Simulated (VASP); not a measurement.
# CaBeBC (P3m1) in VASP: a series of runs

The runs below take CaBeBC through relaxation of cell and atoms, with PBEsol, RPBE, revPBE.

Everything below comes from runs of VASP 6.6.1. Logs are shortened: lines on timing, memory, paths and dates and some standing lists are left out, and cuts for length are marked.

**1. The structure**

Symmetry: P3m1, No. 156, trigonal system. The conventional cell has a = 3.309 Å, b = 3.309 Å, c = 5.130 Å, α = 90.00°, β = 90.00°, γ = 120.00°. Ca (site symmetry 3m) is surrounded by 3 C at 2.59 Å and 3 B at 2.73 Å. Be (site symmetry 3m) is surrounded by 3 C at 1.99 Å and 3 B at 2.10 Å. B (site symmetry 3m) is surrounded by 1 C at 1.43 Å. Around C (site symmetry 3m) lie 1 B at 1.43 Å.

The cell was built by a generator and needn't be a form met in nature.

**2. Relaxation of cell and atoms, PBEsol**

INCAR

```
SYSTEM = CaBeBC
PREC = Accurate ; ENCUT = 600
EDIFF = 1E-6 ; ISMEAR = -1
SIGMA = 0.05 ; LREAL = .FALSE.
LASPH = .TRUE. ; NELM = 100
ALGO = Fast ; ISIF = 3
LWAVE = .FALSE. ; LCHARG = .FALSE.
GGA = PS ; IBRION = 2
NSW = 60 ; EDIFFG = -0.005
```

KPOINTS

```
Automatic mesh
0
G
  7 7 4
  0 0 0
```

POSCAR

```
CaBeBC
1.0
    3.3087300000      0.0000000000      0.0000000000
   -1.6543600000      2.8654400000      0.0000000000
    0.0000000000      0.0000000000      5.1304400000
Ca Be B C
1 1 1 1
Direct
    0.3333300000      0.6666700000      0.5285500000
    0.0000000000      0.0000000000      0.9787300000
    0.6666700000      0.3333300000      0.1480200000
    0.6666700000      0.3333300000      0.8683300000
```

Potentials or basis: VASP PAW PBE potentials, release 64 (Ca_sv, Be, B, C).

The run is started by

```sh
$ cat potpaw_PBE.64/Ca_sv/POTCAR potpaw_PBE.64/Be/POTCAR potpaw_PBE.64/B/POTCAR potpaw_PBE.64/C/POTCAR > POTCAR
$ mpirun -np 1 vasp_std > vasp.out
```

OUTCAR:

```text
SYSTEM = CaBeBC
   PREC = Accurate
   ENCUT = 600
   EDIFF = 1E-6
   ISMEAR = -1
   LREAL = .FALSE.
   LASPH = .TRUE.
   NELM = 100
   ISIF = 3
   GGA = PS
   IBRION = 2
   NSW = 60
   EDIFFG = -0.005

 ion  position               nearest neighbor table
   1  0.333  0.667  0.529-   4 2.59   4 2.59   4 2.59
   2  0.000  0.000  0.979-   4 1.99   4 1.99   4 1.99   3 2.10   3 2.10   3 2.10
   3  0.667  0.333  0.148-   4 1.43   2 2.10   2 2.10   2 2.10
   4  0.667  0.333  0.868-   3 1.43   2 1.99   2 1.99   2 1.99   1 2.59   1 2.59   1 2.59

  LATTYP: Found a hexagonal cell.
 ALAT       =     3.3087300000
 C/A-ratio  =     1.5505768074

  Lattice vectors:

 A1 = (   3.3087300000,   0.0000000000,   0.0000000000)
 A2 = (  -1.6543600000,   2.8654400000,   0.0000000000)
 A3 = (   0.0000000000,   0.0000000000,   5.1304400000)

Analysis of symmetry for initial positions (statically):
=====================================================================
 Subroutine PRICEL returns:
 Original cell was already a primitive cell.

 Routine SETGRP: Setting up the symmetry group for a
 hexagonal supercell.

 Subroutine GETGRP returns: Found  2 space group operations
 (whereof  2 operations were pure point group operations)
 out of a pool of 24 trial point group operations.

The static configuration has the point symmetry C_1h.

Analysis of symmetry for dynamics (positions and initial velocities):
=====================================================================
 Subroutine PRICEL returns:
 Original cell was already a primitive cell.

 Routine SETGRP: Setting up the symmetry group for a
 hexagonal supercell.

 Subroutine GETGRP returns: Found  2 space group operations
 (whereof  2 operations were pure point group operations)
 out of a pool of 24 trial point group operations.

The dynamic configuration has the point symmetry C_1h.

 Subroutine INISYM returns: Found  2 space group operations
 (whereof  2 operations are pure point group operations),
 and found     1 'primitive' translations

----------------------------------------------------------------------------------------

                                     Primitive cell

  volume of cell :      48.6415

  direct lattice vectors                    reciprocal lattice vectors
     3.308730000  0.000000000  0.000000000     0.302230765  0.174492744  0.000000000
    -1.654360000  2.865440000  0.000000000     0.000000000  0.348986543  0.000000000
     0.000000000  0.000000000  5.130440000     0.000000000  0.000000000  0.194915056

  length of vectors
     3.308730000  3.308723833  5.130440000     0.348985893  0.348986543  0.194915056

  position of ions in fractional coordinates (direct lattice)
     0.333330000  0.666670000  0.528550000
     0.000000000  0.000000000  0.978730000
     0.666670000  0.333330000  0.148020000
     0.666670000  0.333330000  0.868330000

  ion indices of the primitive-cell ions
   primitive index   ion index
                 1           1
                 2           2
                 3           3
                 4           4

----------------------------------------------------------------------------------------

 KPOINTS: Automatic mesh

Automatic generation of k-mesh.
 Grid dimensions read from file:
 generate k-points for:    7    7    4

 Generating k-lattice:

  Cartesian coordinates                     Fractional coordinates (reciprocal lattice)
     0.043175824  0.024927535  0.000000000     0.142857143  0.000000000  0.000000000
     0.000000000  0.049855220  0.000000000     0.000000000  0.142857143  0.000000000
     0.000000000  0.000000000  0.048728764     0.000000000  0.000000000  0.250000000

  Length of vectors
     0.049855128  0.049855220  0.048728764

  Shift w.r.t. Gamma in fractional coordinates (k-lattice)
     0.000000000  0.000000000  0.000000000

 Subroutine IBZKPT returns following result:
 ===========================================

 Found     60 irreducible k-points:

 Following reciprocal coordinates:
            Coordinates               Weight
  0.000000  0.000000  0.000000      1.000000
  0.142857  0.000000  0.000000      4.000000
 -0.142857  0.142857  0.000000      2.000000
  0.285714 -0.000000  0.000000      4.000000
 -0.285714  0.285714  0.000000      2.000000
  0.428571 -0.000000  0.000000      4.000000
[... 16 lines left out ...]
  0.000000  0.285714  0.250000      4.000000
 -0.285714  0.285714  0.250000      2.000000
 [... further k-points ...]
   k-points           NKPTS =     60   k-points in BZ     NKDIM =     60   number of bands    NBANDS=     13
   number of dos      NEDOS =    301   number of ions     NIONS =      4
   total plane-waves  NPLWV =  32928
   dimension x,y,z NGX =    28 NGY =   28 NGZ =   42
   dimension x,y,z NGXF=    56 NGYF=   56 NGZF=   84
   ions per type =               1   1   1   1
   NGX,Y,Z   is equivalent  to a cutoff of  14.07, 14.07, 13.61 a.u.
   NGXF,Y,Z  is equivalent  to a cutoff of  28.14, 28.14, 27.22 a.u.
 SYSTEM =  CaBeBC
   PREC   = accura    normal or accurate (medium, high low for compatibility)
   ISTART =      0    job   : 0-new  1-cont  2-samecut
   ICHARG =      2    charge: 1-file 2-atom 10-const
   ISPIN  =      1    spin polarized calculation?
   LNONCOLLINEAR =      F non collinear calculations
   LSORBIT =      F    spin-orbit coupling
   LASPH  =      T    aspherical Exc in radial PAW
   ENCUT  =  600.0 eV  44.10 Ry    6.64 a.u.   6.61  6.61 10.25*2*pi/ulx,y,z
   NELM   =    100;   NELMIN=  2; NELMDL= -5     # of ELM steps
   EDIFF  = 0.1E-05   stopping-criterion for ELM
   LREAL  =      F    real-space projection
   EDIFFG = -.5E-02   stopping-criterion for IOM
   NSW    =     60    number of steps for IOM
   IBRION =      2    ionic relax: 0-MD 1-quasi-New 2-CG
   NFREE  =      1    steps in history (QN), initial steepest desc. (CG)
   ISIF   =      3    stress and relaxation
   ISYM   =      2    0-nonsym 1-usesym 2-fastsym
   POTIM  = 0.5000    time-step for ionic-motion
   TEBEG  =    0.0;   TEEND  =   0.0 temperature during run
   PSTRESS=    0.0 pullay stress
   NELECT =      19.0000    total number of electrons
   NUPDOWN=      -1.0000    fix difference up-down
   EMIN   =  10.00;   EMAX   =-10.00  energy-range for DOS
   EFERMI =   0.00;   METHOD = LEGACY
   ISMEAR =    -1;   SIGMA  =   0.05  broadening in eV -4-tet -1-fermi 0-gaus
   EFERMI_NEDOS =   21; number of points for ismear=-14 and -15
   IALGO  =     68    algorithm
   IMIX   =      4    mixing-type and parameters
     AMIX     =   0.40;   BMIX     =  1.00
     AMIX_MAG =   1.60;   BMIX_MAG =  1.00
  volume/ion in A,a.u.               =      12.16        82.06
  Fermi-wavevector in a.u.,A,eV,Ry     =   1.196714  2.261461 19.485227  1.432124
  Thomas-Fermi vector in A             =   2.332647
   LORBIT       =      0    0 simple, 1 ext, 2 COOP (PROOUT), +10 PAW based schemes
   GGA     = PS    functional components
   LHFCALC =     F    Hartree Fock is set to
   AEXX    =    0.0000 exact exchange contribution
   IVDW    =     0    specifies the selected vdW correction
   LEPSILON=     F    determine dielectric tensor
   LRPA    =     F    only Hartree local field effects (RPA)
 conjugate gradient relaxation of ions
 non-spin polarized calculation
 RMM-DIIS sequential band-by-band and
  energy-cutoff  :      600.00
  volume of cell :       48.64
 maximum number of plane-waves:      1641
   NGX = 13   NGY = 13   NGZ = 21

--------------------------------------- Ionic step        1  -------------------------------------------

 number of electron      19.0000000 magnetization

 Free energy of the ion-electron system (eV)
  ---------------------------------------------------
  ext. energy  EPLUGINS =         0.00000000
  ---------------------------------------------------
  free energy    TOTEN  =       -22.78772690 eV

  energy without entropy =      -22.78236354  energy(sigma->0) =      -22.78504522

------------------------ aborting loop because EDIFF is reached ----------------------------------------

  FORCE on cell =-STRESS in cart. coord.  units (eV):
  Direction    XX          YY          ZZ          XY          YZ          ZX
  --------------------------------------------------------------------------------------
  -------------------------------------------------------------------------------------
  Total       -0.6509289     -0.6509097     -0.6026142      0.0000139      0.0000216     -0.0000375
  in kB      -21.4405986    -21.4399646    -19.8491844      0.0004568      0.0007125     -0.0012342
  external PRESSURE =     -20.9099159 kB  Pullay stress =       0.0000000 kB
[... 95 lines left out ...]
  FREE ENERGIE OF THE ION-ELECTRON SYSTEM (eV)
  ---------------------------------------------------
  free  energy   TOTEN  =       -22.7961573457 eV

  energy  without entropy=      -22.7909983225  energy(sigma->0) =      -22.79357783

[... ionic steps 4 to 9 ...]

--------------------------------------- Ionic step       10  -------------------------------------------

 number of electron      18.9999999 magnetization

------------------------ aborting loop because EDIFF is reached ----------------------------------------
[... 71 lines left out ...]
--------------------------------------- Ionic step       12  -------------------------------------------

 number of electron      18.9999999 magnetization

 Free energy of the ion-electron system (eV)
  ---------------------------------------------------
  ext. energy  EPLUGINS =         0.00000000
  ---------------------------------------------------
  free energy    TOTEN  =       -22.79634383 eV

  energy without entropy =      -22.79128773  energy(sigma->0) =      -22.79381578

 E-fermi :   4.4380     XC(G=0): -10.5519

 val. band max:        4.3409996676   @ k =  -0.4286   0.4286   0.0000
 cond. band min:       4.4964702589   @ k =  -0.2857  -0.1429   0.2500
 fundamental gap:      0.1554705913
 Fermi energy:         4.4379947150

 k-point     1 :       0.0000    0.0000    0.0000
  band No.  band energies     occupation
      1     -35.1501      2.00000
      2     -16.3535      2.00000
      3     -16.0254      2.00000
      4     -16.0254      2.00000
      5      -8.5601      2.00000
      6      -0.9819      2.00000
      7       0.5193      2.00000
      8       3.0216      2.00000
      9       3.0217      2.00000
     10       6.8484      0.00000
     11       8.9546      0.00000
     12       8.9546      0.00000
     13       9.2041      0.00000
[... 354 lines left out ...]
  band No.  band energies     occupation
      1     -35.0927      2.00000
      2     -16.4452      2.00000
      3     -16.2640      2.00000
      4     -16.1147      2.00000
      5      -7.7974      2.00000
      6      -0.9466      2.00000
      7       0.0363      2.00000
      8       2.0830      2.00000
      9       2.6386      2.00000
     10       5.0274      0.00002
     11       7.0702      0.00000
     12       8.1206      0.00000
     13       9.2616      0.00000

 [... further k-points ...]
[... 5 lines left out ...]
  --------------------------------------------------------------------------------------
  -------------------------------------------------------------------------------------
  Total       -0.0005318     -0.0005518      0.0073879     -0.0000173     -0.0000081      0.0000141
  in kB       -0.0179340     -0.0186086      0.2491282     -0.0005842     -0.0002737      0.0004738
  external PRESSURE =       0.0708619 kB  Pullay stress =       0.0000000 kB
[... 19 lines left out ...]
  FREE ENERGIE OF THE ION-ELECTRON SYSTEM (eV)
  ---------------------------------------------------
  free  energy   TOTEN  =       -22.7963438291 eV

  energy  without entropy=      -22.7912877336  energy(sigma->0) =      -22.79381578

 reached required accuracy - stopping structural energy minimisation
```

It took 3.5 min on 1 thread of Intel Xeon Platinum 8488C (Sapphire Rapids), shared host; peak memory 0.23 GiB.

What came out:

```yaml
Free_energy: -22.7963 eV
Relaxed_volume: 11.88 Å³/atom
Relaxed_cell: a = 3.281 Å, b = 3.281 Å, c = 5.097 Å, α = 90.00°, β = 90.00°, γ = 120.00°
Space_group_after_relaxing_to_0.05_Å: P3m1 (No. 156)
Energy_gained_by_relaxing: 2.2 meV/atom
Ionic_steps: 12
Pressure_after_relaxing: 0.0 GPa
Largest_force_after_relaxing: 0.005 eV/Å
Band_gap_on_the_k_mesh: none (metal or under the smearing width)
```

Forces on the atoms (eV/Å):
```
Ca   0.000  0.000  0.002
Be   0.000  0.000 -0.004
B    0.000  0.000  0.005
C    0.000  0.000 -0.003
```

Step by step:
```csv
step,energy change (eV),largest force (eV/Å),pressure (GPa),volume (Å³)
1,0.0000,0.1217,-2.09,48.64
2,-0.0084,0.0336,0.00,47.53
3,-0.0084,0.0312,0.07,47.50
4,-0.0084,0.1200,-0.16,47.52
5,-0.0085,0.0312,-0.02,47.50
6,-0.0086,0.0212,-0.01,47.51
7,-0.0086,0.0135,0.00,47.51
8,-0.0086,0.0129,0.00,47.51
9,-0.0086,0.0206,0.03,47.51
10,-0.0086,0.0144,0.01,47.51
11,-0.0086,0.0073,0.01,47.51
12,-0.0086,0.0045,0.01,47.51
```

Final structure:
```yaml
crystal:
  lattice:
    - [3.28075, 0.00000, 0.00000]
    - [-1.64037, 2.84120, 0.00000]
    - [0.00000, 0.00000, 5.09721]
  atoms:
    - { symbol: Ca, position: [0.33333, 0.66667, 0.52995] }
    - { symbol: Be, position: [0.00000, 0.00000, 0.97728] }
    - { symbol: B, position: [0.66667, 0.33333, 0.14908] }
    - { symbol: C, position: [0.66667, 0.33333, 0.86732] }
```

Levels at points of the mesh, in eV from the Fermi level:
| k point | band 7 | band 8 | band 9 | band 10 | band 11 | band 12 |
| --- | --- | --- | --- | --- | --- | --- |
| (0.00, 0.00, 0.00) | -3.92 | -1.42 | -1.42 | 2.41 | 4.52 | 4.52 |
| (0.00, 0.00, 0.50) | -1.63 | -1.33 | -1.33 | 1.49 | 3.36 | 3.36 |

Caveat: the PAW data sets were made with another functional, which shifts forces and pressure a little.

**3. Relaxation of cell and atoms, RPBE**

INCAR: that of step 2 with these lines changed.

```diff
@@ -7,3 +7,3 @@
 LWAVE = .FALSE. ; LCHARG = .FALSE.
-GGA = PS ; IBRION = 2
+GGA = RP ; IBRION = 2
 NSW = 60 ; EDIFFG = -0.005
```

KPOINTS is that of step 2.

POSCAR is that of step 2.

Potentials or basis: VASP PAW PBE potentials, release 64 (Ca_sv, Be, B, C).

The run is started by

```sh
$ cat potpaw_PBE.64/Ca_sv/POTCAR potpaw_PBE.64/Be/POTCAR potpaw_PBE.64/B/POTCAR potpaw_PBE.64/C/POTCAR > POTCAR
$ mpirun -np 1 vasp_std > vasp.out
```

Wall time 5.7 min (1 thread of Intel Xeon Platinum 8488C (Sapphire Rapids), shared host); peak memory 0.22 GiB.

Results (log left out):

- Free energy: -20.3023 eV
- Relaxed volume: 12.55 Å³/atom
- Relaxed cell: a = 3.347 Å, b = 3.347 Å, c = 5.175 Å, α = 90.00°, β = 90.00°, γ = 120.00°
- Space group after relaxing (to 0.05 Å): P3m1 (No. 156)
- Energy gained by relaxing: 3.5 meV/atom
- Ionic steps: 17
- Pressure after relaxing: 0.0 GPa
- Largest force after relaxing: 0.004 eV/Å
- Band gap on the k mesh: none (metal or under the smearing width)

Forces in eV/Å, atoms in the order of the input:
```
Ca   0.000  0.000  0.000
Be   0.000  0.000  0.000
B    0.000  0.000  0.004
C    0.000  0.000 -0.004
```

The path:
```csv
step,energy change (eV),largest force (eV/Å),pressure (GPa),volume (Å³)
1,0.0000,0.2041,3.13,48.64
2,0.0021,0.9981,-1.56,50.33
3,-0.0086,0.3920,0.85,49.43
4,-0.0116,0.2938,-0.53,50.69
5,-0.0140,0.0175,-0.01,50.18
6,-0.0140,0.0170,0.00,50.17
7,-0.0141,0.0160,0.06,50.15
8,-0.0141,0.0230,0.10,50.13
9,-0.0141,0.0120,0.07,50.14
10,-0.0141,0.0174,0.07,50.15
11,-0.0141,0.0225,0.04,50.15
12,-0.0141,0.0160,0.03,50.16
13,-0.0141,0.0083,0.01,50.18
14,-0.0141,0.0080,0.01,50.18
15,-0.0141,0.0062,0.02,50.19
16,-0.0141,0.0030,0.00,50.19
17,-0.0141,0.0040,-0.03,50.20
```

Final structure:
```
Ca Be B C
1.0
     3.34700    0.00000    0.00000
    -1.67349    2.89858    0.00000
     0.00000    0.00000    5.17464
Ca Be B C
1 1 1 1
Direct
  0.33333 0.66667 0.52808
  0.00000 0.00000 0.97967
  0.66667 0.33333 0.14735
  0.66667 0.33333 0.86853
```

Levels at points of the mesh, in eV from the Fermi level:
```csv
k point,band 6,band 7,band 8,band 9,band 10,band 11,band 12,band 13
"(0.00, 0.00, 0.00)",-5.44,-3.84,-1.45,-1.45,2.42,4.38,4.38,4.64
"(0.00, 0.00, 0.50)",-6.75,-1.70,-1.37,-1.37,1.57,3.30,3.30,4.89
```

Caveat: the PAW data sets were made with another functional, which shifts forces and pressure a little.

**4. Relaxation of cell and atoms, revPBE**

INCAR: that of step 3 with these lines changed.

```diff
@@ -7,3 +7,3 @@
 LWAVE = .FALSE. ; LCHARG = .FALSE.
-GGA = RP ; IBRION = 2
+GGA = RE ; IBRION = 2
 NSW = 60 ; EDIFFG = -0.005
```

KPOINTS is that of step 3.

POSCAR is that of step 3.

The run is started by

```sh
$ cat potpaw_PBE.64/Ca_sv/POTCAR potpaw_PBE.64/Be/POTCAR potpaw_PBE.64/B/POTCAR potpaw_PBE.64/C/POTCAR > POTCAR
$ mpirun -np 1 vasp_std > vasp.out
```

Run time: 4.5 min. Hardware: 1 thread of Intel Xeon Platinum 8488C (Sapphire Rapids), shared host; peak memory 0.23 GiB.

It converged, with:

```yaml
Free_energy: -20.5182 eV
Relaxed_volume: 12.46 Å³/atom
Relaxed_cell: a = 3.339 Å, b = 3.339 Å, c = 5.163 Å, α = 90.00°, β = 90.00°, γ = 120.00°
Space_group_after_relaxing_to_0.05_Å: P3m1 (No. 156)
Energy_gained_by_relaxing: 2.2 meV/atom
Ionic_steps: 14
Pressure_after_relaxing: 0.0 GPa
Largest_force_after_relaxing: 0.004 eV/Å
Band_gap_on_the_k_mesh: none (metal or under the smearing width)
```

Forces on the atoms (eV/Å):
```
Ca   0.000  0.000 -0.001
Be   0.000  0.000  0.004
B    0.000  0.000 -0.004
C    0.000  0.000  0.001
```

Step by step:
```csv
step,energy change (eV),largest force (eV/Å),pressure (GPa),volume (Å³)
1,0.0000,0.1722,2.49,48.64
2,0.0019,0.8269,-1.35,49.98
3,-0.0054,0.3117,0.69,49.26
4,-0.0074,0.2145,-0.48,50.28
5,-0.0089,0.0113,-0.03,49.87
6,-0.0089,0.0226,0.05,49.84
7,-0.0089,0.0231,0.05,49.84
8,-0.0089,0.0095,0.05,49.83
9,-0.0089,0.0085,0.03,49.83
10,-0.0089,0.0119,0.04,49.83
11,-0.0089,0.0105,0.05,49.83
12,-0.0089,0.0097,0.05,49.83
13,-0.0089,0.0077,0.03,49.84
14,-0.0089,0.0041,0.01,49.86
```

Final structure:
```xyz
4
Lattice="3.3391 0.0000 0.0000 -1.6695 2.8917 0.0000 0.0000 0.0000 5.1633" Properties=species:S:1:pos:R:3 pbc="T T T"
Ca    0.0000    1.9278    2.7278
Be   -1.6695    2.8917    5.0561
B     1.6696    0.9639    0.7623
C     1.6695    0.9639    4.4841
```

Levels at points of the mesh, in eV from the Fermi level:
| k point | band 7 | band 8 | band 9 | band 10 | band 11 | band 12 |
| --- | --- | --- | --- | --- | --- | --- |
| (0.00, 0.00, 0.00) | -3.85 | -1.45 | -1.45 | 2.42 | 4.39 | 4.39 |
| (0.00, 0.00, 0.50) | -1.70 | -1.37 | -1.37 | 1.56 | 3.30 | 3.30 |

Caveat: the PAW data sets were made with another functional, which shifts forces and pressure a little.

**5. Summary**

| level | gap on the mesh (eV) | pressure (GPa) | relaxed volume (Å³/atom) |
| --- | --- | --- | --- |
| PBEsol | none | 0.0 | 11.88 |
| RPBE | none | 0.0 | 12.55 |
| revPBE | none | 0.0 | 12.46 |

Alike in all rows: task relaxation of cell and atoms; potentials or basis VASP PAW PBE potentials, release 64 (Ca_sv, Be, B, C); no spin polarisation; cell relaxed; k mesh 7 × 7 × 4; cutoff (eV) 600; smearing fermi-dirac 0.05 eV.

Caveats: the PAW data sets were made with another functional, which shifts forces and pressure a little.

Absolute energies hang on the potentials; compare differences alone.
